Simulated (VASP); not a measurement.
Here is the system:

```
CELL_PARAMETERS angstrom
      0.00000     3.27276     3.27276
      3.27276     0.00000     3.27276
      3.27276     3.27276     0.00000
ATOMIC_POSITIONS crystal
  Cd 0.00000 0.00000 0.00000
  Te 0.25000 0.25000 0.25000
```

Computed with r2SCAN meta-GGA, VASP's PBE PAW potentials (set 64) (plane waves; VASP). Numerical set-up: 480 eV cut-off, 8×8×8 Γ-centred mesh, Gaussian smearing of 0.050 eV, potentials Cd Te.

Stress in GPa, positive for a compressed cell; the cube axes lie along x, y and z, and the ions stay on their sites.

```json
[
 {"strain": "none", "σxx": "0.32", "σyy": "0.32", "σzz": "0.32"},
 {"strain": "εxx = +0.5 %, εyy = +0.5 %", "σxx": "-0.12", "σyy": "-0.12", "σzz": "-0.04"},
 {"strain": "εxx = -0.5 %, εyy = -0.5 %", "σxx": "0.77", "σyy": "0.77", "σzz": "0.68"},
 {"strain": "εxx = +1.0 %, εyy = +1.0 %", "σxx": "-0.54", "σyy": "-0.54", "σzz": "-0.37"},
 {"strain": "εxx = -1.0 %, εyy = -1.0 %", "σxx": "1.25", "σyy": "1.25", "σzz": "1.08"},
 {"strain": "εxx = +1.5 %, εyy = +1.5 %", "σxx": "-0.94", "σyy": "-0.94", "σzz": "-0.69"},
 {"strain": "εxx = -1.5 %, εyy = -1.5 %", "σxx": "1.74", "σyy": "1.74", "σzz": "1.50"},
 {"strain": "εxx = +2.0 %, εyy = +2.0 %", "σxx": "-1.32", "σyy": "-1.32", "σzz": "-0.98"},
 {"strain": "εxx = -2.0 %, εyy = -2.0 %", "σxx": "2.27", "σyy": "2.27", "σzz": "1.94"}
]
```

Question: Fit C11 and C12 to these rows, and predict the stress for εxx = -3.0 %, εyy = -3.0 %.

Answer: Least squares on Δσ_i = −C11 ε_i − C12 (ε_j + ε_k) over all components shown gives C11 = 53 GPa and C12 = 36 GPa, and so σxx, σyy, σzz = 3.01, 3.01, 2.51 GPa. The run gave 3.39, 3.39, 2.91 GPa; the difference holds the non-linear terms and numerical noise.

Left out are shears, moved atoms, failed runs and, from the fit, strains over 2.5 %.

The compound is CdTe in the zinc blende structure.
